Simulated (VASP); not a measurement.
Computed with rev-vdW-DF2, VASP's PBE PAW potentials (set 64) (plane waves; VASP).

A VASP calculation is set up with these files.

### POSCAR
```
Ho
1
    1.7999136890    -3.1175420128     0.0000000000
    1.7999136890     3.1175420128     0.0000000000
    0.0000000000     0.0000000000     5.5308994084
Ho
2
Direct
  0.3333330000   0.6666670000   0.2500000000
  0.6666670000   0.3333330000   0.7500000000
```

INCAR:
```
GGA  =  MK
LMAXMIX  =  6
ZAB_VDW  =  -1.8867
ENCUT  =  520   # plane-wave cut-off (eV)
ISIF  =  4
PARAM1  =  0.1234568
LREAL  =  F   # projection in real space or not
LCHARG  =  F
EDIFF  =  1E-7   # SCF stop (eV)
AGGAC  =  0.0
LUSE_VDW  =  T
SYSTEM  =  Ho
EDIFFG  =  -0.01   # ionic stop
IBRION  =  2   # conjugate gradients
NELM  =  100   # most electronic steps
PREC  =  Accurate
SIGMA  =  0.1
ISMEAR  =  1
NSW  =  30   # most ionic steps
ALGO  =  Normal
LWAVE  =  F
LASPH  =  T   # aspherical one-centre terms
PARAM2  =  0.7114
```

**KPOINTS**
```
K-points
0
gamma
 12 12 7
```

POTCAR, in this order: Ho_3 (PBE.64 set). Program: vasp_std.

Output of the run:

**OUTCAR**
```
 ion  position               nearest neighbor table
   1  0.333  0.667  0.250-   2 3.46   2 3.46   2 3.46   2 3.46   2 3.46   2 3.46
   2  0.667  0.333  0.750-   1 3.46   1 3.46   1 3.46   1 3.46   1 3.46   1 3.46
  LATTYP: Found a hexagonal cell.
 ALAT       =     3.5998274250
 C/A-ratio  =     1.5364345996
 Subroutine PRICEL returns:
 Original cell was already a primitive cell.
 Subroutine GETGRP returns: Found 24 space group operations
The static configuration has the point symmetry D_3d.
 The point group associated with its full space group is D_6h.
The dynamic configuration has the point symmetry D_3d.
 Subroutine INISYM returns: Found 24 space group operations
 Subroutine IBZKPT returns following result:
 Found     76 irreducible k-points:

 Following reciprocal coordinates:
            Coordinates               Weight
  0.000000  0.000000  0.000000      1.000000
  0.083333  0.000000  0.000000      6.000000
  0.166667 -0.000000  0.000000      6.000000
  0.250000  0.000000  0.000000      6.000000
  0.333333  0.000000  0.000000      6.000000
  0.416667  0.000000  0.000000      6.000000
  0.500000  0.000000  0.000000      3.000000
  0.083333  0.083333  0.000000      6.000000
  0.166667  0.083333  0.000000     12.000000
  0.250000  0.083333  0.000000     12.000000
  0.333333  0.083333  0.000000     12.000000
  0.416667  0.083333  0.000000     12.000000
  0.166667  0.166667  0.000000      6.000000
  0.250000  0.166667  0.000000     12.000000
  0.333333  0.166667  0.000000     12.000000
  0.416667  0.166667  0.000000      6.000000
  0.250000  0.250000  0.000000      6.000000
  0.333333  0.250000  0.000000     12.000000
  0.333333  0.333333  0.000000      2.000000
  0.000000  0.000000  0.142857      2.000000
  0.083333  0.000000  0.142857     12.000000
  0.166667 -0.000000  0.142857     12.000000
  0.250000  0.000000  0.142857     12.000000
  0.333333  0.000000  0.142857     12.000000
  0.416667  0.000000  0.142857     12.000000
  0.500000  0.000000  0.142857      6.000000
  0.083333  0.083333  0.142857     12.000000
  0.166667  0.083333  0.142857     24.000000
  0.250000  0.083333  0.142857     24.000000
  0.333333  0.083333  0.142857     24.000000
  0.416667  0.083333  0.142857     24.000000
  0.166667  0.166667  0.142857     12.000000
  0.250000  0.166667  0.142857     24.000000
  0.333333  0.166667  0.142857     24.000000
  0.416667  0.166667  0.142857     12.000000
  0.250000  0.250000  0.142857     12.000000
  0.333333  0.250000  0.142857     24.000000
  0.333333  0.333333  0.142857      4.000000
  0.000000  0.000000  0.285714      2.000000
  0.083333  0.000000  0.285714     12.000000
   k-points           NKPTS =     76   k-points in BZ     NKDIM =     76   number of bands    NBANDS=     13
   number of dos      NEDOS =    301   number of ions     NIONS =      2
   total plane-waves  NPLWV =  32928
   dimension x,y,z NGX =    28 NGY =   28 NGZ =   42
   dimension x,y,z NGXF=    56 NGYF=   56 NGZF=   84
   ions per type =               2
   PREC   = accura    normal or accurate (medium, high low for compatibility)
   ISTART =      0    job   : 0-new  1-cont  2-samecut
   ICHARG =      2    charge: 1-file 2-atom 10-const
   ISPIN  =      1    spin polarized calculation?
   LNONCOLLINEAR =      F non collinear calculations
   LSORBIT =      F    spin-orbit coupling
   INIWAV =      1    electr: 0-lowe 1-rand  2-diag
   ENCUT  =  520.0 eV  38.22 Ry    6.18 a.u.   6.69  6.69 10.28*2*pi/ulx,y,z
   NELM   =    100;   NELMIN=  2; NELMDL= -5     # of ELM steps
   EDIFF  = 0.1E-06   stopping-criterion for ELM
   LREAL  =      F    real-space projection
...
```

File OSZICAR:
```
       N       E                     dE             d eps       ncg     rms          rms(c)
DAV:   1     0.901233589514E+02    0.90123E+02   -0.82294E+03  2226   0.128E+03
DAV:   2     0.589239055886E+00   -0.89534E+02   -0.87763E+02  2834   0.536E+02
DAV:   3    -0.428570705044E+01   -0.48749E+01   -0.46734E+01  3265   0.957E+01
DAV:   4    -0.450640358523E+01   -0.22070E+00   -0.20383E+00  3405   0.125E+01
DAV:   5    -0.451445926189E+01   -0.80557E-02   -0.74400E-02  3312   0.226E+00    0.241E+01
DAV:   6    -0.452442400431E+01   -0.99647E-02   -0.24082E-02  3360   0.202E+00    0.144E+01
DAV:   7    -0.453745486666E+01   -0.13031E-01   -0.41519E-02  3219   0.282E+00    0.288E-01
DAV:   8    -0.453741386532E+01    0.41001E-04   -0.23660E-03  2811   0.535E-01    0.777E-02
DAV:   9    -0.453745262103E+01   -0.38756E-04   -0.21858E-04  3334   0.169E-01    0.340E-02
DAV:  10    -0.453744963043E+01    0.29906E-05   -0.29113E-05  3336   0.568E-02    0.446E-02
DAV:  11    -0.453745077642E+01   -0.11460E-05   -0.30440E-06  2937   0.149E-02    0.312E-03
DAV:  12    -0.453745093960E+01   -0.16318E-06   -0.22034E-07  1996   0.630E-03    0.220E-03
DAV:  13    -0.453745092938E+01    0.10215E-07   -0.61059E-08  1708   0.705E-03
   1 F= -.45374509E+01 E0= -.45364054E+01  d E =-.453745E+01
       N       E                     dE             d eps       ncg     rms          rms(c)
DAV:   1    -0.454072865665E+01   -0.32777E-02   -0.11476E-01  2921   0.307E+00    0.227E-01
DAV:   2    -0.453926055058E+01    0.14681E-02   -0.31758E-03  3169   0.707E-01    0.140E-01
DAV:   3    -0.453856343057E+01    0.69712E-03   -0.84720E-04  3528   0.273E-01    0.777E-02
DAV:   4    -0.453856242278E+01    0.10078E-05   -0.11765E-04  3086   0.877E-02    0.325E-02
DAV:   5    -0.453856235392E+01    0.68866E-07   -0.52498E-06  3672   0.258E-02    0.515E-03
DAV:   6    -0.453856224184E+01    0.11208E-06   -0.25500E-07  2455   0.465E-03    0.936E-04
DAV:   7    -0.453856222628E+01    0.15558E-07   -0.28639E-08  1553   0.309E-03
   2 F= -.45385622E+01 E0= -.45376263E+01  d E =-.111130E-02
       N       E                     dE             d eps       ncg     rms          rms(c)
DAV:   1    -0.454128524267E+01   -0.27230E-02   -0.12232E-01  2893   0.316E+00    0.235E-01
DAV:   2    -0.453970654458E+01    0.15787E-02   -0.34867E-03  3152   0.756E-01    0.147E-01
DAV:   3    -0.453895905770E+01    0.74749E-03   -0.90162E-04  3515   0.281E-01    0.843E-02
DAV:   4    -0.453895718970E+01    0.18680E-05   -0.12623E-04  3083   0.909E-02    0.344E-02
DAV:   5    -0.453895697792E+01    0.21177E-06   -0.55632E-06  3643   0.260E-02    0.489E-03
DAV:   6    -0.453895687035E+01    0.10758E-06   -0.28738E-07  2477   0.488E-03    0.870E-04
DAV:   7    -0.453895685652E+01    0.13827E-07   -0.29788E-08  1428   0.296E-03
   3 F= -.45389569E+01 E0= -.45381954E+01  d E =-.150593E-02
```

**OUTCAR**
```
------------------------ aborting loop because EDIFF is reached ----------------------------------------
  FORCE on cell =-STRESS in cart. coord.  units (eV):
  Direction    XX          YY          ZZ          XY          YZ          ZX
  --------------------------------------------------------------------------------------
  Total       -0.4926572     -0.4926572     -0.4901080      0.0000000     -0.0000000      0.0000000
  in kB      -12.7164435    -12.7164439    -12.6506429      0.0000000     -0.0000000      0.0000000
  external PRESSURE =     -12.6945101 kB  Pullay stress =       0.0000000 kB
  volume of cell :       62.07
      direct lattice vectors                 reciprocal lattice vectors
     1.791041663 -3.102175210 -0.000000000     0.279167152 -0.161177228 -0.000000000
     1.791041663  3.102175210 -0.000000000     0.279167152  0.161177228 -0.000000000
     0.000000000  0.000000000  5.585830373     0.000000000 -0.000000000  0.179024412
 POSITION                                       TOTAL-FORCE (eV/Angst)
 -----------------------------------------------------------------------------------
      1.79104      1.03406      1.39646        -0.000000      0.000000      0.000000
      1.79104     -1.03406      4.18937         0.000000     -0.000000      0.000000
 -----------------------------------------------------------------------------------
    total drift:                               -0.000002      0.000090     -0.000011
  FREE ENERGIE OF THE ION-ELECTRON SYSTEM (eV)
  ---------------------------------------------------
  free  energy   TOTEN  =        -4.5389568565 eV

  energy  without entropy=       -4.5366724760  energy(sigma->0) =       -4.53819540

 reached required accuracy - stopping structural energy minimisation
```
(Selected blocks of OUTCAR.)

CONTCAR:
```
Ho
   1.00000000000000
     1.7910416631657000   -3.1021752099917008   -0.0000000000000000
     1.7910416631657000    3.1021752099917008   -0.0000000000000000
     0.0000000000000000    0.0000000000000000    5.5858303734811185
  Ho
     2
Direct
     0.3333330000000032    0.6666669999999968    0.2500000000000000
     0.6666669999999968    0.3333330000000032    0.7500000000000000
```

### OUTCAR
```
 val. band max:        2.9068096144   @ k =   0.3333   0.1667   0.4286

 cond. band min:       2.9235496871   @ k =   0.1667   0.0833   0.1429


 Fermi energy:         2.9126642674

 k-point     1 :       0.0000    0.0000    0.0000
  band No.  band energies     occupation
      1     -21.3959      2.00000
      2     -20.8520      2.00000
      3     -20.8520      2.00000
      4     -20.7445      2.00000
      5     -20.7445      2.00000
      6     -20.6962      2.00000
      7      -2.3863      2.00000
      8       0.7009      2.00000
      9       4.1468     -0.00000
     10       4.7689     -0.00000
     11       4.7689     -0.00000
     12       5.1885      0.00000
     13       5.4876      0.00000

 k-point     2 :       0.0833    0.0000    0.0000
  band No.  band energies     occupation
      1     -21.3817      2.00000
      2     -20.8804      2.00000
      3     -20.8618      2.00000
      4     -20.7747      2.00000
      5     -20.7481      2.00000
      6     -20.7032      2.00000
      7      -2.2202      2.00000
      8       0.8629      2.00000
      9       3.9507     -0.00000
     10       4.3733     -0.00000
     11       4.9263      0.00000
     12       5.2848      0.00000
     13       5.4923      0.00000

 k-point     3 :       0.1667   -0.0000    0.0000
  band No.  band energies     occupation
      1     -21.3409      2.00000
      2     -20.9580      2.00000
      3     -20.8878      2.00000
      4     -20.8552      2.00000
      5     -20.7586      2.00000
      6     -20.7242      2.00000
      7      -1.7448      2.00000
      8       1.2969      2.00000
      9       3.4658     -0.00000
     10       3.7694     -0.00000
     11       4.8484     -0.00000
     12       5.3558      0.00000
     13       5.3970      0.00000

 k-point     4 :       0.2500    0.0000    0.0000
  band No.  band energies     occupation
      1     -21.2793      2.00000
      2     -21.0646      2.00000
      3     -20.9604      2.00000
...
```

The 4f electrons are frozen in the core of the lanthanide potential, so the 4f levels and their magnetism are missing. The run is not spin-polarized and gives a metal.

The compound is Ho in the hcp structure. This cell is one point of a volume scan, at 1.03 of the reference volume. Symmetry was kept, so distortions that lower it aren't found.
